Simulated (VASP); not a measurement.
Here is the system:

```
MoTe2
1.0
    1.76000    -3.04841     0.00000
    1.76000     3.04841     0.00000
    0.00000     0.00000    13.96000
Te Mo
4 2
Direct
  0.33273   0.66860   0.88049
  0.66997   0.33650   0.37506
  0.67944   0.34207   0.12304
  0.32353   0.66167   0.62011
  0.33006   0.64893   0.25411
  0.66428   0.34224   0.74719
```

Calculation: PBE GGA, VASP's PBE PAW potentials (set 64) (plane waves; VASP 6.6.1). Settings: 300 eV cut-off, 5×5×1 Γ-centred mesh, Gaussian smearing of 0.020 eV, potentials Te Mo_sv.

At this cut-off the stress carries a Pulay error, which pulls relaxed volumes low.

Problem. Give the force on each atom (eV/Å).

Solution. 
| atom | Fx | Fy | Fz |
|---|---|---|---|
| Te1 | 0.066 | 0.161 | -0.470 |
| Te2 | -0.425 | -0.390 | 1.778 |
| Te3 | -0.477 | -0.193 | -0.063 |
| Te4 | 0.267 | 0.140 | -0.463 |
| Mo5 | 0.901 | 0.599 | -1.727 |
| Mo6 | -0.331 | -0.316 | 0.945 |

Problem. Give the stress tensor in GPa (positive for a compressed cell).

Solution. 
```
 2.97  -0.76  -0.21
-0.76   4.05  -0.26
-0.21  -0.26   5.54
```
The pressure is its mean diagonal, 4.18 GPa.

The structure is a typed MoTe2 crystal. The cell was not relaxed at this level, atoms are displaced from their ideal sites. The k-mesh is coarse (spacing up to 0.45 per Å, 2π included), so the numbers may not be converged in it.
